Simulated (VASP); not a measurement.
Input:

```
CELL_PARAMETERS angstrom
      2.86000     0.00000     0.00000
      0.00000     2.86000     0.00000
      0.00000     0.00000     2.86000
ATOMIC_POSITIONS crystal
  Al 0.49913 0.50152 0.49022
  Co 0.00087 0.99848 0.00978
```

Level of theory: PBE GGA, VASP's PBE PAW potentials (set 64) (plane waves; VASP). Numerical set-up: 300 eV cut-off, 8×8×8 Γ-centred mesh, Gaussian smearing of 0.14 eV, potentials Al Co.

At this cut-off the stress carries a Pulay error, which pulls relaxed volumes low.

Task: Give the force on each atom (eV/Å).

Result: 
```csv
atom,Fx,Fy,Fz
Al1,0.035,-0.062,0.396
Co2,-0.035,0.062,-0.396
```

Task: Give the stress tensor in GPa (positive for a compressed cell).

Result: 
```
-1.17  -0.01   0.04
-0.01  -1.17  -0.08
 0.04  -0.08  -1.35
```
The pressure is its mean diagonal, -1.23 GPa.

The structure is a typed CoAl crystal. The cell was not relaxed at this level, atoms are displaced from their ideal sites. The run is not spin-polarised, so no magnetic state was tried.
